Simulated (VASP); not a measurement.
Method: HSE06 screened hybrid, VASP's PBE PAW potentials (set 64) (plane waves; VASP).

Input for VASP

**INCAR**
```
SYSTEM = AlSb
PREC = Accurate; ENCUT = 520; LREAL = .FALSE.
LASPH = .TRUE.; ISYM = 3
EDIFF = 1E-6; NELM = 60; ALGO = Normal
LMAXMIX = 4
ISMEAR = 0; SIGMA = 0.05
GGA = PE; LHFCALC = .TRUE.; AEXX = 0.25
HFSCREEN = 0.2; PRECFOCK = Fast
ISIF = 2
LWAVE = .FALSE.; LCHARG = .FALSE.
```

File KPOINTS_OPT:
```
named points and PBE's band edges
8
Reciprocal
  0.000000   0.000000   0.000000 1 ! GAMMA
 -0.500000  -0.500000   0.000000 1 ! X
  0.000000   0.000000   0.500000 1 ! L
 -0.500000  -0.250000   0.250000 1 ! W
 -0.375000   0.000000   0.375000 1 ! K
 -0.375000  -0.375000   0.250000 1 ! U
  0.000000   0.000000   0.035710 1 ! near an edge
  0.000000   0.000000   0.464290 1 ! near an edge
```

File KPOINTS:
```
K-points
0
Gamma
 6 6 6
```

**POSCAR**
```
AlSb
1.0
  0.0000000000   3.1159988105   3.1159988105
  3.1159988105   0.0000000000   3.1159988105
  3.1159988105   3.1159988105   0.0000000000
Al Sb
1 1
direct
  0.0000000000   0.0000000000   0.0000000000
  0.2500000000   0.2500000000   0.2500000000
```

POTCAR, in this order: Al Sb (PBE.64 set). Program: vasp_std. Read from the step before: WAVECAR.

Unless said otherwise, spin-orbit coupling is left out, though it shifts the bands of the heavy elements here.

Predict the energy per atom (σ→0), pressure, band gap (over the mesh, the named points and PBE's band edges).

```
Quantity                                                                 Result
---------------------------------------------------------------  --------------
energy per atom (σ→0)                                            -4.905 eV/atom
band gap (over the mesh, the named points and PBE's band edges)         1.89 eV
pressure                                                              -2.05 GPa
```

File OSZICAR:
```
...
DAV:   7    -0.980927507568E+01    0.15400E-04   -0.79958E-06   288   0.190E-02    0.103E+00
DAV:   8    -0.980927246870E+01    0.26070E-05   -0.26817E-06   280   0.113E-02    0.609E-01
DAV:   9    -0.980927377681E+01   -0.13081E-05   -0.85671E-07   168   0.689E-03    0.360E-01
DAV:  10    -0.980927558815E+01   -0.18113E-05   -0.44658E-07   144   0.534E-03    0.212E-01
DAV:  11    -0.980927664595E+01   -0.10578E-05   -0.22012E-07   160   0.409E-03    0.123E-01
DAV:  12    -0.980927761367E+01   -0.96772E-06   -0.84065E-08   144   0.271E-03
   1 F= -.98092776E+01 E0= -.98092776E+01  d E =-.192389E-14
       N       E                     dE             ncg
```

The compound is AlSb in the zinc blende structure. Its cell was relaxed with PBE first, not with HSE06, so a pressure remains.
